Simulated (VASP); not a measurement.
Computed with PBE GGA, VASP's PBE PAW potentials (set 64) (plane waves; VASP 6.6.1).

A VASP calculation is set up with these files.

File KPOINTS:
```
kpoints
0
G
  1 1 1
0 0 0
```

### INCAR
```
SYSTEM = Ga31As32C
PREC = Normal
ENCUT = 400
EDIFF = 1E-5
NELM = 100
ALGO = Fast
LREAL = Auto
LASPH = .TRUE.
ISMEAR = 0
SIGMA = 0.05
GGA = PE
LMAXMIX = 4
LWAVE = .TRUE.
LCHARG = .FALSE.
NELMIN = 4
ISYM = 0
NELECT = 259.0
ISPIN = 2
NUPDOWN = 1
MAGMOM = 64*0.0156
LORBIT = 10
IBRION = 2
ISIF = 2
NSW = 60
EDIFFG = -0.03
```

POSCAR:
```
Ga31As32C
1.0
 11.5222104216   0.0000000000   0.0000000000
  0.0000000000  11.5222104216   0.0000000000
  0.0000000000   0.0000000000  11.5222104216
Ga As C
31 32 1
Cartesian
  5.7611052108   0.0000000000   0.0000000000
  8.6416578162   2.8805526054   0.0000000000
  8.6416578162   0.0000000000   2.8805526054
  0.0000000000   0.0000000000   0.0000000000
  2.8805526054   2.8805526054   0.0000000000
  5.7611052108   5.7611052108   0.0000000000
  8.6416578162   8.6416578162   0.0000000000
  2.8805526054   0.0000000000   2.8805526054
  5.7611052108   2.8805526054   2.8805526054
  8.6416578162   5.7611052108   2.8805526054
  5.7611052108   0.0000000000   5.7611052108
  8.6416578162   2.8805526054   5.7611052108
  8.6416578162   0.0000000000   8.6416578162
  0.0000000000   5.7611052108   0.0000000000
  2.8805526054   8.6416578162   0.0000000000
  0.0000000000   2.8805526054   2.8805526054
  2.8805526054   5.7611052108   2.8805526054
  5.7611052108   8.6416578162   2.8805526054
  0.0000000000   0.0000000000   5.7611052108
  2.8805526054   2.8805526054   5.7611052108
  8.6416578162   8.6416578162   5.7611052108
  2.8805526054   0.0000000000   8.6416578162
  5.7611052108   2.8805526054   8.6416578162
  8.6416578162   5.7611052108   8.6416578162
  0.0000000000   8.6416578162   2.8805526054
  0.0000000000   5.7611052108   5.7611052108
  2.8805526054   8.6416578162   5.7611052108
  0.0000000000   2.8805526054   8.6416578162
  2.8805526054   5.7611052108   8.6416578162
  5.7611052108   8.6416578162   8.6416578162
  0.0000000000   8.6416578162   8.6416578162
  7.2013815135   1.4402763027   1.4402763027
 10.0819341189   4.3208289081   1.4402763027
 10.0819341189   1.4402763027   4.3208289081
  1.4402763027   1.4402763027   1.4402763027
  4.3208289081   4.3208289081   1.4402763027
  7.2013815135   7.2013815135   1.4402763027
 10.0819341189  10.0819341189   1.4402763027
  4.3208289081   1.4402763027   4.3208289081
  7.1522623305   4.2840730569   4.3356464707
 10.0819341189   7.2013815135   4.3208289081
  7.2013815135   1.4402763027   7.2013815135
 10.0819341189   4.3208289081   7.2013815135
 10.0819341189   1.4402763027  10.0819341189
  1.4402763027   7.2013815135   1.4402763027
  4.3208289081  10.0819341189   1.4402763027
  1.4402763027   4.3208289081   4.3208289081
  4.2734495788   7.1706287339   4.2966553106
  7.2013815135  10.0819341189   4.3208289081
  1.4402763027   1.4402763027   7.2013815135
  4.3569856044   4.2709262148   7.1631047305
  7.2305096614   7.1709859224   7.1954936640
 10.0819341189  10.0819341189   7.2013815135
  4.3208289081   1.4402763027  10.0819341189
  7.2013815135   4.3208289081  10.0819341189
 10.0819341189   7.2013815135  10.0819341189
  1.4402763027  10.0819341189   4.3208289081
  1.4402763027   7.2013815135   7.2013815135
  4.3208289081  10.0819341189   7.2013815135
  1.4402763027   4.3208289081  10.0819341189
  4.3208289081   7.2013815135  10.0819341189
  7.2013815135  10.0819341189  10.0819341189
  1.4402763027  10.0819341189  10.0819341189
  5.7397775993   5.7651725511   5.7217683844
```

POTCAR, in this order: Ga As C (PBE.64 set). Program: vasp_gam.

Output of the run:

**OUTCAR**
```
 ion  position               nearest neighbor table
   1  0.500  0.000  0.000-  32 2.49  46 2.49  54 2.49  62 2.49
   2  0.750  0.250  0.000-  32 2.49  33 2.49  44 2.49  55 2.49
   3  0.750  0.000  0.250-  32 2.49  34 2.49  38 2.49  49 2.49
   4  0.000  0.000  0.000-  35 2.49  38 2.49  44 2.49  63 2.49
   5  0.250  0.250  0.000-  35 2.49  36 2.49  54 2.49  60 2.49
   6  0.500  0.500  0.000-  36 2.49  37 2.49  55 2.49  61 2.49
   7  0.750  0.750  0.000-  37 2.49  38 2.49  56 2.49  62 2.49
   8  0.250  0.000  0.250-  35 2.49  39 2.49  46 2.49  57 2.49
   9  0.500  0.250  0.250-  40 2.45  36 2.49  39 2.49  32 2.49
  10  0.750  0.500  0.250-  33 2.49  37 2.49  41 2.49  40 2.55
  11  0.500  0.000  0.500-  39 2.49  42 2.49  49 2.49  59 2.49
  12  0.750  0.250  0.500-  40 2.49  34 2.49  42 2.49  43 2.49
  13  0.750  0.000  0.750-  42 2.49  44 2.49  53 2.49  62 2.49
  14  0.000  0.500  0.000-  33 2.49  45 2.49  56 2.49  60 2.49
  15  0.250  0.750  0.000-  45 2.49  46 2.49  61 2.49  63 2.49
  16  0.000  0.250  0.250-  33 2.49  34 2.49  35 2.49  47 2.49
  17  0.250  0.500  0.250-  48 2.44  45 2.49  47 2.49  36 2.49
  18  0.500  0.750  0.250-  37 2.49  46 2.49  49 2.49  48 2.53
  19  0.000  0.000  0.500-  34 2.49  50 2.49  53 2.49  57 2.49
  20  0.250  0.250  0.500-  51 2.47  47 2.49  50 2.49  39 2.49
  21  0.750  0.750  0.500-  52 2.49  49 2.49  41 2.49  53 2.49
  22  0.250  0.000  0.750-  50 2.49  54 2.49  59 2.49  63 2.49
  23  0.500  0.250  0.750-  51 2.47  42 2.49  54 2.49  55 2.49
  24  0.750  0.500  0.750-  52 2.46  43 2.49  55 2.49  56 2.49
...
```

OSZICAR:
```
...
RMM:   4    -0.256021087527E+03    0.11894E-03   -0.63509E-02   675   0.438E-01    0.480E-01
RMM:   5    -0.256020394157E+03    0.69337E-03   -0.16413E-02   654   0.220E-01    0.120E-01
RMM:   6    -0.256020502715E+03   -0.10856E-03   -0.38526E-03   699   0.105E-01    0.737E-02
RMM:   7    -0.256020477985E+03    0.24730E-04   -0.11935E-03   667   0.520E-02    0.263E-02
RMM:   8    -0.256020514890E+03   -0.36905E-04   -0.30779E-04   715   0.253E-02    0.169E-02
RMM:   9    -0.256020519033E+03   -0.41430E-05   -0.53755E-05   500   0.120E-02
   3 F= -.25602052E+03 E0= -.25602050E+03  d E =-.685739E+00  mag=     1.0000
       N       E                     dE             d eps       ncg     rms          rms(c)
DAV:   1    -0.256169727508E+03   -0.14921E+00   -0.14762E+01   652   0.669E+00    0.135E+00
RMM:   2    -0.256264621953E+03   -0.94894E-01   -0.11201E+00   648   0.173E+00    0.489E-01
RMM:   3    -0.256282907140E+03   -0.18285E-01   -0.20272E-01   705   0.709E-01    0.343E-01
RMM:   4    -0.256282821677E+03    0.85462E-04   -0.22355E-02   683   0.260E-01    0.188E-01
RMM:   5    -0.256282615896E+03    0.20578E-03   -0.50486E-03   656   0.125E-01    0.661E-02
RMM:   6    -0.256282672978E+03   -0.57082E-04   -0.13091E-03   705   0.594E-02    0.419E-02
RMM:   7    -0.256282676831E+03   -0.38527E-05   -0.26614E-04   665   0.243E-02    0.175E-02
RMM:   8    -0.256282682738E+03   -0.59074E-05   -0.46250E-05   483   0.119E-02
   4 F= -.25628268E+03 E0= -.25628240E+03  d E =-.262164E+00  mag=     1.0000
       N       E                     dE             d eps       ncg     rms          rms(c)
DAV:   1    -0.256269261736E+03    0.13415E-01   -0.84875E+00   704   0.507E+00    0.976E-01
RMM:   2    -0.256327531155E+03   -0.58269E-01   -0.66729E-01   649   0.133E+00    0.395E-01
RMM:   3    -0.256337451607E+03   -0.99205E-02   -0.11697E-01   706   0.540E-01    0.237E-01
RMM:   4    -0.256337289568E+03    0.16204E-03   -0.13557E-02   676   0.202E-01    0.110E-01
RMM:   5    -0.256337280474E+03    0.90941E-05   -0.25162E-03   670   0.882E-02    0.520E-02
RMM:   6    -0.256337313716E+03   -0.33242E-04   -0.73735E-04   690   0.443E-02    0.266E-02
RMM:   7    -0.256337325018E+03   -0.11302E-04   -0.11685E-04   595   0.172E-02    0.116E-02
RMM:   8    -0.256337328008E+03   -0.29901E-05   -0.27082E-05   423   0.859E-03
   5 F= -.25633733E+03 E0= -.25633564E+03  d E =-.316809E+00  mag=     1.0000
       N       E                     dE             d eps       ncg     rms          rms(c)
DAV:   1    -0.256337149041E+03    0.17598E-03   -0.10086E-01   720   0.552E-01    0.952E-02
RMM:   2    -0.256337876043E+03   -0.72700E-03   -0.82246E-03   648   0.146E-01    0.449E-02
RMM:   3    -0.256337987707E+03   -0.11166E-03   -0.13922E-03   689   0.599E-02    0.297E-02
RMM:   4    -0.256337985204E+03    0.25026E-05   -0.16396E-04   580   0.227E-02    0.125E-02
RMM:   5    -0.256337987011E+03   -0.18070E-05   -0.37548E-05   445   0.102E-02
   6 F= -.25633799E+03 E0= -.25633657E+03  d E =-.317468E+00  mag=     1.0000
       N       E                     dE             d eps       ncg     rms          rms(c)
DAV:   1    -0.256398596421E+03   -0.60611E-01   -0.22017E+00   648   0.288E+00    0.528E-01
RMM:   2    -0.256410327585E+03   -0.11731E-01   -0.14554E-01   649   0.706E-01    0.168E-01
RMM:   3    -0.256412601130E+03   -0.22735E-02   -0.23835E-02   687   0.286E-01    0.110E-01
RMM:   4    -0.256412678985E+03   -0.77855E-04   -0.31844E-03   668   0.108E-01    0.584E-02
RMM:   5    -0.256412732425E+03   -0.53440E-04   -0.81492E-04   670   0.528E-02    0.225E-02
RMM:   6    -0.256412742065E+03   -0.96404E-05   -0.16188E-04   681   0.230E-02    0.151E-02
RMM:   7    -0.256412744188E+03   -0.21230E-05   -0.67483E-05   561   0.134E-02
   7 F= -.25641274E+03 E0= -.25641227E+03  d E =-.747572E-01  mag=     1.0000
       N       E                     dE             d eps       ncg     rms          rms(c)
DAV:   1    -0.256421788799E+03   -0.90467E-02   -0.81425E-01   672   0.175E+00    0.321E-01
RMM:   2    -0.256426160498E+03   -0.43717E-02   -0.54046E-02   648   0.430E-01    0.104E-01
RMM:   3    -0.256427003354E+03   -0.84286E-03   -0.88672E-03   689   0.174E-01    0.651E-02
RMM:   4    -0.256427036876E+03   -0.33522E-04   -0.12008E-03   668   0.660E-02    0.328E-02
RMM:   5    -0.256427058435E+03   -0.21559E-04   -0.28303E-04   668   0.314E-02    0.134E-02
RMM:   6    -0.256427062339E+03   -0.39042E-05   -0.59544E-05   508   0.138E-02
   8 F= -.25642706E+03 E0= -.25642684E+03  d E =-.890753E-01  mag=     1.0000
       N       E                     dE             d eps       ncg     rms          rms(c)
DAV:   1    -0.256439749554E+03   -0.12691E-01   -0.10329E+00   656   0.203E+00    0.309E-01
RMM:   2    -0.256444406193E+03   -0.46566E-02   -0.53685E-02   648   0.436E-01    0.916E-02
RMM:   3    -0.256445297147E+03   -0.89095E-03   -0.88456E-03   684   0.179E-01    0.635E-02
RMM:   4    -0.256445342257E+03   -0.45110E-04   -0.11913E-03   664   0.683E-02    0.325E-02
RMM:   5    -0.256445361745E+03   -0.19488E-04   -0.29586E-04   672   0.329E-02    0.133E-02
RMM:   6    -0.256445366643E+03   -0.48978E-05   -0.63503E-05   514   0.147E-02
   9 F= -.25644537E+03 E0= -.25644524E+03  d E =-.183043E-01  mag=     1.0000
       N       E                     dE             d eps       ncg     rms          rms(c)
DAV:   1    -0.256446151931E+03   -0.79019E-03   -0.69888E-01   656   0.168E+00    0.254E-01
RMM:   2    -0.256449318483E+03   -0.31666E-02   -0.36517E-02   648   0.360E-01    0.758E-02
RMM:   3    -0.256449926250E+03   -0.60777E-03   -0.60368E-03   685   0.148E-01    0.522E-02
RMM:   4    -0.256449957818E+03   -0.31568E-04   -0.81413E-04   666   0.565E-02    0.263E-02
RMM:   5    -0.256449972519E+03   -0.14700E-04   -0.20805E-04   674   0.273E-02    0.109E-02
RMM:   6    -0.256449975477E+03   -0.29584E-05   -0.40492E-05   457   0.120E-02
  10 F= -.25644998E+03 E0= -.25644989E+03  d E =-.229131E-01  mag=     1.0000
       N       E                     dE             d eps       ncg     rms          rms(c)
DAV:   1    -0.256456196938E+03   -0.62244E-02   -0.44361E-01   656   0.126E+00    0.209E-01
RMM:   2    -0.256458420649E+03   -0.22237E-02   -0.27206E-02   648   0.308E-01    0.806E-02
RMM:   3    -0.256458845409E+03   -0.42476E-03   -0.48003E-03   699   0.127E-01    0.516E-02
RMM:   4    -0.256458848280E+03   -0.28716E-05   -0.62382E-04   657   0.479E-02    0.233E-02
RMM:   5    -0.256458854516E+03   -0.62361E-05   -0.14761E-04   661   0.228E-02    0.101E-02
RMM:   6    -0.256458856459E+03   -0.19427E-05   -0.30492E-05   446   0.104E-02
  11 F= -.25645886E+03 E0= -.25645876E+03  d E =-.888098E-02  mag=     1.0000
       N       E                     dE             d eps       ncg     rms          rms(c)
DAV:   1    -0.256459809116E+03   -0.95460E-03   -0.25472E-01   672   0.956E-01    0.158E-01
RMM:   2    -0.256461099961E+03   -0.12908E-02   -0.15735E-02   648   0.234E-01    0.615E-02
RMM:   3    -0.256461347674E+03   -0.24771E-03   -0.27898E-03   701   0.966E-02    0.398E-02
RMM:   4    -0.256461349613E+03   -0.19387E-05   -0.36047E-04   657   0.365E-02    0.183E-02
RMM:   5    -0.256461352854E+03   -0.32417E-05   -0.84629E-05   601   0.173E-02
  12 F= -.25646135E+03 E0= -.25646125E+03  d E =-.113774E-01  mag=     1.0000
       N       E                     dE             d eps       ncg     rms          rms(c)
DAV:   1    -0.256462045287E+03   -0.69567E-03   -0.30288E-01   656   0.106E+00    0.174E-01
RMM:   2    -0.256463843508E+03   -0.17982E-02   -0.20354E-02   648   0.261E-01    0.616E-02
RMM:   3    -0.256464140776E+03   -0.29727E-03   -0.32544E-03   676   0.106E-01    0.408E-02
RMM:   4    -0.256464147703E+03   -0.69275E-05   -0.42595E-04   660   0.402E-02    0.185E-02
RMM:   5    -0.256464152987E+03   -0.52842E-05   -0.10077E-04   592   0.185E-02    0.879E-03
RMM:   6    -0.256464154262E+03   -0.12750E-05   -0.19099E-05   407   0.806E-03
  13 F= -.25646415E+03 E0= -.25646401E+03  d E =-.280141E-02  mag=     1.0000
```

File OUTCAR:
```
------------------------ aborting loop because EDIFF is reached ----------------------------------------
  FORCE on cell =-STRESS in cart. coord.  units (eV):
  Direction    XX          YY          ZZ          XY          YZ          ZX
  --------------------------------------------------------------------------------------
  Total       20.1476950     20.1278341     20.1577935      0.0002563      0.0008337     -0.0318815
  in kB       21.1022393     21.0814374     21.1128163      0.0002684      0.0008732     -0.0333920
  external PRESSURE =      21.0988310 kB  Pullay stress =       0.0000000 kB
  volume of cell :     1529.70
      direct lattice vectors                 reciprocal lattice vectors
    11.522210422  0.000000000  0.000000000     0.086788903  0.000000000  0.000000000
     0.000000000 11.522210422  0.000000000     0.000000000  0.086788903  0.000000000
     0.000000000  0.000000000 11.522210422     0.000000000  0.000000000  0.086788903
  FREE ENERGIE OF THE ION-ELECTRON SYSTEM (eV)
  ---------------------------------------------------
  free  energy   TOTEN  =      -256.4641542624 eV

  energy  without entropy=     -256.4638747745  energy(sigma->0) =     -256.46401452

 total charge

# of ion       s       p       d       tot
------------------------------------------
    1        1.116   1.054   0.112   2.283
    2        1.080   1.134   0.125   2.339
    3        1.080   1.134   0.125   2.339
    4        1.097   1.130   0.124   2.351
    5        1.080   1.133   0.124   2.337
    6        1.098   1.129   0.124   2.351
    7        1.080   1.135   0.125   2.340
    8        1.080   1.133   0.124   2.337
    9        1.082   1.113   0.121   2.316
   10        1.082   1.113   0.121   2.316
   11        1.098   1.130   0.124   2.352
   12        1.082   1.114   0.121   2.318
   13        1.080   1.134   0.125   2.339
   14        1.116   1.055   0.113   2.283
   15        1.080   1.135   0.125   2.340
   16        1.080   1.132   0.124   2.337
   17        1.082   1.113   0.121   2.316
   18        1.082   1.113   0.121   2.316
   19        1.116   1.054   0.112   2.283
   20        1.082   1.114   0.121   2.317
   21        1.082   1.113   0.121   2.315
   22        1.080   1.135   0.125   2.340
   23        1.082   1.114   0.121   2.317
   24        1.082   1.113   0.121   2.316
   25        1.080   1.135   0.125   2.340
   26        1.098   1.129   0.124   2.352
   27        1.082   1.113   0.121   2.316
   28        1.080   1.134   0.125   2.339
   29        1.082   1.113   0.121   2.316
   30        1.082   1.113   0.121   2.316
   31        1.080   1.135   0.125   2.340
   32        1.222   1.571   0.023   2.817
   33        1.222   1.571   0.023   2.817
   34        1.222   1.571   0.023   2.817
   35        1.216   1.584   0.024   2.823
   36        1.216   1.592   0.024   2.832
   37        1.216   1.592   0.024   2.832
   38        1.216   1.584   0.024   2.824
   39        1.216   1.592   0.024   2.832
   40        1.228   1.496   0.037   2.760
   41        1.216   1.592   0.024   2.832
   42        1.216   1.592   0.024   2.832
   43        1.216   1.592   0.024   2.832
   44        1.216   1.584   0.024   2.824
   45        1.222   1.572   0.023   2.817
   46        1.222   1.571   0.023   2.817
   47        1.216   1.592   0.024   2.832
   48        1.228   1.496   0.037   2.760
   49        1.216   1.592   0.024   2.832
   50        1.222   1.571   0.023   2.817
   51        1.228   1.496   0.037   2.760
   52        1.228   1.496   0.037   2.760
   53        1.222   1.571   0.023   2.817
   54        1.222   1.571   0.023   2.817
   55        1.216   1.592   0.024   2.832
   56        1.222   1.572   0.023   2.817
   57        1.222   1.571   0.023   2.817
   58        1.216   1.592   0.024   2.832
   59        1.216   1.592   0.024   2.832
   60        1.222   1.571   0.023   2.817
   61        1.216   1.592   0.024   2.832
   62        1.222   1.572   0.023   2.817
   63        1.216   1.584   0.024   2.824
   64        0.944   1.258   0.000   2.202
--------------------------------------------------
tot         73.656  86.185   4.600 164.440

 magnetization (x)

# of ion       s       p       d       tot
------------------------------------------
    1        0.008  -0.000   0.000   0.008
    2        0.005   0.002   0.000   0.007
    3        0.005   0.002   0.000   0.007
    4        0.039   0.003  -0.000   0.042
    5        0.005   0.002   0.000   0.007
    6        0.044   0.003  -0.000   0.047
    7        0.005   0.002   0.000   0.007
    8        0.005   0.002   0.000   0.007
    9        0.003   0.004   0.001   0.007
   10        0.003   0.004   0.001   0.008
   11        0.044   0.003  -0.000   0.047
   12        0.003   0.004   0.001   0.008
   13        0.005   0.002   0.000   0.007
   14        0.008  -0.000   0.000   0.008
   15        0.005   0.002   0.000   0.007
   16        0.005   0.002   0.000   0.007
   17        0.003   0.004   0.001   0.007
...
```
(Selected blocks of OUTCAR.)

File CONTCAR:
```
Ga31As32C
   1.00000000000000
    11.5222104216000005    0.0000000000000000    0.0000000000000000
     0.0000000000000000   11.5222104216000005    0.0000000000000000
     0.0000000000000000    0.0000000000000000   11.5222104216000005
  Ga              As              C
    31    32     1
Direct
     0.4998999114138301    0.9995881602187037    0.9996697467455072
     0.7499516994723849    0.2496508524899065    0.0017081892833793
     0.7498380611625327    0.0014599688473004    0.2498519760928757
     0.9999604685695322    0.9999026278176839    0.9999758330686274
     0.2498631752966888    0.2497014987770620    0.9979568138675041
     0.4999541186770175    0.4998775580734867    0.9999374892094806
     0.7500682069993816    0.7499229005140577    0.9984260328533850
     0.2497370553119188    0.9978889113335865    0.2497631147266792
     0.4981010940437903    0.2557263702435475    0.2557862128180265
     0.7439507280921238    0.5015698352216602    0.2559703456516904
     0.4999902299152409    0.9998055538875031    0.4999268659700334
     0.7437541416326011    0.2560624446170403    0.5017718482723836
     0.7502968400499349    0.9980151606138074    0.7500751916988613
     0.9997754521277442    0.4998457566180700    0.9996051517360912
     0.2498171766839218    0.7496964237191676    0.0014219671616085
     0.9980118365535268    0.2497337666803959    0.2498942506790729
     0.2557234213281624    0.4980850509385084    0.2557174349407560
     0.5015406046395933    0.7437847435861222    0.2558730641979588
     0.9997484202719769    0.9999440899106269    0.4998592888118968
     0.2560671538683046    0.2557756961038167    0.4981456203880270
     0.7440483944572897    0.7439234157326107    0.4982916746075377
     0.2499279742701322    0.0013968189477463    0.7498775417941745
     0.5018620228181973    0.2557540664436164    0.7439401594849109
     0.7439370156198146    0.4982208232631655    0.7439867670375115
     0.0015490325028304    0.7497044560482846    0.2496438783863316
     0.9999943170386173    0.4998622786980802    0.4999433055974479
     0.2558317829540860    0.7438753379417695    0.5015157713710214
     0.0017549812956713    0.2495810143495732    0.7498171259340467
     0.2560578179969671    0.5014900197222170    0.7437498923409566
     0.4984099442754379    0.7438644711527976    0.7438591310782940
     0.9984887118527895    0.7498208609763499    0.7501193796804326
     0.6233643254056512    0.1283148199728515    0.1284955563020594
     0.8711507389571352    0.3763729646237791    0.1285022413446884
     0.8708380975559578    0.1285710012759733    0.3765537628100991
     0.1251865808597346    0.1251795572434744    0.1251834744856573
     0.3746315169835021    0.3746316092520764    0.1248208948148863
     0.6251134865090250    0.6251290533282837    0.1249017325184048
     0.8747389842091793    0.8747402538315211    0.1251865156219665
     0.3746516838073411    0.1247150718505445    0.3746035509510307
     0.6079747871707389    0.3915809733393138    0.3916385614178990
     0.8750682956877076    0.6250685626420861    0.3747625342237110
     0.6253410173476109    0.1246942871268849    0.6252472662284208
     0.8749883462361667    0.3746501594762642    0.6251690579151652
     0.8747718861378736    0.1251376735119357    0.8747198718729555
     0.1284601429146827    0.6233238267380135    0.1282818480226730
     0.3763231788683085    0.8709594862942387    0.1283918972535024
     0.1248717803348064    0.3745756507748898    0.3747131972695033
     0.3915432831294394    0.6078665865179410    0.3916322692875444
     0.6250517669028539    0.8748915541069434    0.3748048446375406
     0.1287517658886166    0.1283635685812352    0.6233243619861686
     0.3918830530934730    0.3914934729956182    0.6080656339568226
     0.6081079968471174    0.6078934686756011    0.6079761360572061
     0.8714931067506558    0.8710589348507001    0.6235229760387524
     0.3764851073480203    0.1283776818947754    0.8710499995070721
     0.6252160264158795    0.3746490596219161    0.8749820012237006
     0.8712090747361023    0.6234964442587346    0.8712463364039302
     0.1283412927827238    0.8710883754256409    0.3763443883797944
     0.1249080700830795    0.6251301677167528    0.6250905339912050
     0.3748644917982494    0.8749311207291302    0.6250380804595584
     0.1286505976948337    0.3763830831006736    0.8709409296837466
     0.3748778262403769    0.6250787100621998    0.8749227276173323
     0.6235824756119700    0.8709992930272460    0.8712089507293101
     0.1251755780404902    0.8747340426649026    0.8747238074437481
     0.4999118464586509    0.4999135509995923    0.4998139940574391
```

At this cut-off the stress carries a Pulay error, which pulls relaxed volumes low. The cell is charged, with a uniform compensating background. The supercell is sampled at Γ alone, which is coarse: total energies, pressure and levels can be off, energies of defects by several tenths of an eV.

The cell is a supercell with a defect, built from GaAs (zinc blende): C_Ga, charge -2. Carbon on a gallium site is a donor, so the surplus electrons here fill conduction-band states spread over the cell, as the small moments on many atoms show. This isn't a localised -2 state of the defect.
